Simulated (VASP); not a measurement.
Here is the system:

```
CELL_PARAMETERS angstrom
      4.50425     0.00000     0.00000
      0.00000     4.57620     0.00000
      0.00000     0.00000     4.60517
ATOMIC_POSITIONS crystal
  Cs 0.00000 0.00000 0.00000
  I  0.51164 0.50000 0.50000
```

Computed with PBE GGA, VASP's PBE PAW potentials (set 64) (plane waves; VASP). Numerical set-up: 400 eV cut-off, 5×5×5 Γ-centred mesh, Gaussian smearing of 0.050 eV, potentials Cs_sv I.

Q: Estimate the energy per atom (σ→0).

A: 
```yaml
energy per atom (σ→0): -2.711 eV/atom
```

Total energies compare only between runs with the same potentials, cut-off and functional.

The compound is CsI in the CsCl type structure. The cell was not relaxed at this level, atoms are displaced from their ideal sites.
